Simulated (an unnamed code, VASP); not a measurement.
# TeWSe in two plane-wave programs, part 3 of 3

Aim: how closely do two programs agree when they are given the same cell, functional and k mesh? The cell is taken from a series of runs on this material, whose earlier steps may have relaxed, scaled, displaced or heated it; both programs get it as it stands.

VASP 6.6.1 and the unnamed code.

So far: The starting structure; the unnamed code: zone-centre phonons, PBEsol, pair 1; VASP: zone-centre phonons, PBEsol, pair 1; Comparison.

## Step 5: unnamed code: zone-centre phonons, PBEsol, pair 2

Level of this step: the unnamed code beside VASP: Kohn-Sham DFT, plane waves, PBEsol (unnamed code).

Second derivatives magnify differences that forces hide, and they need a tight electronic threshold.

The cell is taken from a series of runs on this material, whose earlier steps may have relaxed, scaled, displaced or heated it; both programs get it as it stands.

File input.yaml:

```yaml
crystal:
  lattice:
    - [3.55039654, 0.0, 0.0]
    - [-1.77519827, 3.0747335972, 0.0]
    - [0.0, 0.0, 30.4]
  atoms:
    - { symbol: W, position: [0.3333333333, 0.6666666667, 0.3305004435] }
    - { symbol: Se, position: [0.6666666667, 0.3333333333, 0.3817831955] }
    - { symbol: Te, position: [0.6666666667, 0.3333333333, 0.2712689925] }
  periodic: [true, true, false]
kpoints:
  mp_grid: { grid: [9, 9, 1] }
hamiltonian:
  xc: pbesol
  pseudopotentials: { kind: paw, paw: { folder: soft_1 }, xc_functional: pbe }
scf:
  occupations: { method: fixed }
output:
  eigenvalues: true
phonons:
  method: dfpt
```

Launch:

```console
$ dft run input.yaml --threads 4 --pin off --max-ram 16384MiB --backend cpu --events-out ev --progress --plain --runs-dir out
```

Numbers of over 12 decimals in the logs are rounded to 6 here.

The program printed:

```text
[...]
Crystal: 3 atoms, lattice volume = 331.862 Å³
Basis set: ecut = 420 eV, 6383 PW (Γ), exchange–correlation on 48×48×432 points (8 copies of the dense FFT grid, shifted against one another)
Bands: 28, of which v1, the nominal top of the filled ones, is band 23 counted from 1 (22 counted from 0)
Symmetry: 6 space group operations
k-points: 25 of 81 (irreducible under 2 space group operations, time reversal used)
[...]
k-point 2: bands = [... 19 lower, -7.4937, -6.6595, -6.3780, -5.5740, -3.2163, -2.8155, -2.6661, -1.5758, ... 1 higher]
  k-point 24: bands = [... 19 lower, -8.1249, -7.7008, -6.4454, -5.6752, -3.4242, -3.2847, -2.4573, -1.1380, ... 1 higher]
[...]
ASR residual: 2.009e-4 → 0.000e0 eV/Å²; symmetrization residual: 1.759e-5 eV/Å²
  ASR residual per site (eV/Å²): 2.49e-5 1.00e-4 2.01e-4
  Γ frequencies (cm⁻¹): 0.00 0.00 0.00 136.29 136.29 201.62 213.86 213.86 267.54
[...]
[key lines of the parts left out:]
SCF converged after 12 iterations
Free energy (F): -22584.093884 eV
Fermi energy:    -4.964238 eV
```

The job ended after 53 s (4 threads of Arm Neoverse V1, shared host; peak memory 1.3 GiB).

## Step 6: VASP: zone-centre phonons, PBEsol, pair 2

The same cell, functional and mesh now go to VASP, with its own data sets.

File INCAR:

```
SYSTEM = TeWSe
PREC = Accurate
ENCUT = 600
EDIFF = 1E-08
NELM = 120
ISMEAR = 0
SIGMA = 0.01
LREAL = .FALSE.
ALGO = Normal
GGA = PS
NBANDS = 15
LASPH = .TRUE.
LORBIT = 11
LWAVE = .FALSE.
LCHARG = .FALSE.
ISIF = 2
IBRION = 8
GGA_COMPAT = .FALSE.
EFERMI = MIDGAP
NELMDL = -8
KPAR = 2
```

File POSCAR:

```
TeWSe
1.0
    3.5503965400      0.0000000000      0.0000000000
   -1.7751982700      3.0747335972      0.0000000000
    0.0000000000      0.0000000000     30.4000000000
W Se Te
1 1 1
Direct
    0.3333333333      0.6666666667      0.3305004435
    0.6666666666      0.3333333334      0.3817831955
    0.6666666666      0.3333333334      0.2712689925
```

File KPOINTS:

```
Automatic mesh
0
Gamma
9 9 1
0 0 0
```

Potentials, in the order of the species: W, Se and Te (PBE family, release 64).

Launch:

```console
$ mpirun -np 2 vasp_std
```

The program printed:

```text
[banner, memory and clock lines left out]
running    2 mpi-ranks, on    1 nodes
[...]
[... a notice as in an earlier step ...]

 LDA part: xc-table for (Slater+PW92), standard interpolation
 POSCAR, INCAR and KPOINTS ok, starting setup
[...]
entering main loop
       N       E                     dE             d eps       ncg     rms          rms(c)
DAV:   1     0.128861910083E+03    0.12886E+03   -0.56611E+03   360   0.916E+02
DAV:   2    -0.618865490325E+01   -0.13505E+03   -0.12698E+03   623   0.146E+02
DAV:   3    -0.224965303206E+02   -0.16308E+02   -0.16146E+02   514   0.638E+01
DAV:   4    -0.229256543161E+02   -0.42912E+00   -0.42631E+00   467   0.132E+01
[...]
DAV:  30    -0.219203761488E+02   -0.11545E-06   -0.24144E-10   327   0.101E-04    0.908E-05
DAV:  31    -0.219203761773E+02   -0.28467E-07    0.55441E-10   376   0.578E-05    0.362E-05
DAV:  32    -0.219203761864E+02   -0.91802E-08    0.77347E-10   341   0.409E-05
   1 F= -.21920376E+02 E0= -.21920376E+02  d E =0.000000E+00
[...]
RMM:  10    -0.378192210009E-01    0.36652E-07    0.18288E-09  2241   0.181E-05    0.115E-05
RMM:  11    -0.378191863977E-01    0.34603E-07   -0.11685E-08  2157   0.125E-05    0.425E-06
RMM:  12    -0.378191861747E-01    0.22302E-09   -0.17158E-08  2189   0.595E-06    0.172E-06
 first order change of Fermi-energy   0.12137E-03
 force on displaced ion       3 direction 1 :  -7.016  -0.000  -0.000
 Linear response progress:
  Degree of freedom:   6/  6
       N       E                     dE             d eps       ncg     rms          rms(c)
RMM:   1    -0.860392595397E-01   -0.86039E-01    0.47586E-02   836   0.107E+00
RMM:   2    -0.851043047431E-01    0.93495E-03   -0.22531E-03   574   0.288E-01    0.198E-01
RMM:   3    -0.849038855129E-01    0.20042E-03   -0.46598E-04   581   0.122E-01    0.171E-01
RMM:   4    -0.848642799263E-01    0.39606E-04   -0.15554E-04   605   0.547E-02    0.807E-02
[...]
RMM:  16    -0.848830415848E-01    0.32764E-08   -0.11290E-07   684   0.460E-05    0.812E-06
RMM:  17    -0.848830880855E-01   -0.46501E-07   -0.49962E-08   682   0.387E-05    0.726E-06
RMM:  18    -0.848830935490E-01   -0.54635E-08   -0.64422E-08   599   0.119E-05    0.456E-06
 first order change of Fermi-energy  -0.12401E+01
 force on displaced ion       3 direction 3 :  -0.000   0.000 -13.706
 Linear response finished
```

OUTCAR, selected parts (step 6):

```text
  Total       -3.8023182     -3.8023182     -0.1417128     -0.0000000      0.0000000      0.0000000
  in kB      -18.3569744    -18.3569744     -0.6841664     -0.0000000      0.0000000      0.0000000
  external PRESSURE =     -12.4660384 kB  Pullay stress =       0.0000000 kB

 POSITION                                       TOTAL-FORCE (eV/Angst)
 -----------------------------------------------------------------------------------
     -0.00000      2.04982     10.04721        -0.000000     -0.000000     -0.008621
      1.77520      1.02491     11.60621         0.000000     -0.000000     -0.035976
      1.77520      1.02491      8.24658        -0.000000      0.000000      0.044596
 -----------------------------------------------------------------------------------
    total drift:                                0.000000     -0.000000      0.000096

[... 1 part as in an earlier step ...]

[... 1 further part left out ...]
```

## Step 7: Comparison

What differs besides the data sets and the points named for the pairs above, as far as they apply: the data sets hold 46 valence electrons in the unnamed code (on its PAW soft_1 files) and 18 in VASP. Total energies have different zeros and are not compared.

Compared:

| quantity | unnamed code | VASP | difference |
| --- | --- | --- | --- |
| optical mode 1 to 2 (cm⁻¹) | 136.3 | 136.1 | +0.12 % |
| optical mode 3 (cm⁻¹) | 201.6 | 202.8 | -0.56 % |
| optical mode 4 to 5 (cm⁻¹) | 213.9 | 213.9 | +0.00 % |
| optical mode 6 (cm⁻¹) | 267.5 | 267.9 | -0.14 % |

Modes are paired by rising frequency, not by their patterns, so a pair may set unlike modes beside each other; they are those without the splitting of longitudinal modes. Where the cell holds vacuum, a pressure given here is an average over it and none of the material.

## Step 8: What came out

- r.m.s. difference of the optical zone-centre modes, each program's sorted by frequency (zone-centre phonons, PBEsol, pair 1): 0.50 cm⁻¹
- difference in optical mode 3 (zone-centre phonons, PBEsol, pair 1): -0.6 %
- r.m.s. difference of the optical zone-centre modes, each program's sorted by frequency (zone-centre phonons, PBEsol, pair 2): 0.50 cm⁻¹
- difference in optical mode 3 (zone-centre phonons, PBEsol, pair 2): -0.6 %

In words: The r.m.s. difference of the optical zone-centre modes, each program's sorted by frequency is 0.50 cm⁻¹ (zone-centre phonons, PBEsol, pair 1). The data sets hold unlike numbers of valence electrons (46 in the unnamed code and 18 in VASP), so part of the differences may come from the potentials. Among the rows given in per cent, the largest difference of the zone-centre phonons, PBEsol, pair 1 pair is in optical mode 3, -0.6 %. Among the rows given in per cent, the largest difference of the zone-centre phonons, PBEsol, pair 2 pair is in optical mode 3, -0.6 %. Such differences can come from data sets, numerical settings and the points named under the comparisons, not from the functional's error against experiment.

[Lines on the potential files, build, host, timing and source positions are cut from VASP's logs without a mark.]

[Logs are printed without paths, hosts, clocks, repeated set-up lines and the standing remarks that a program may print on its own settings, such as how far it seeks lower states.]

[Hosts, paths, dates, database ids (printed as entryN), source tags and the programs' standing remarks are cut or masked in the printed files.]

[VASP runs that did not converge can be left out without a line of their own.]
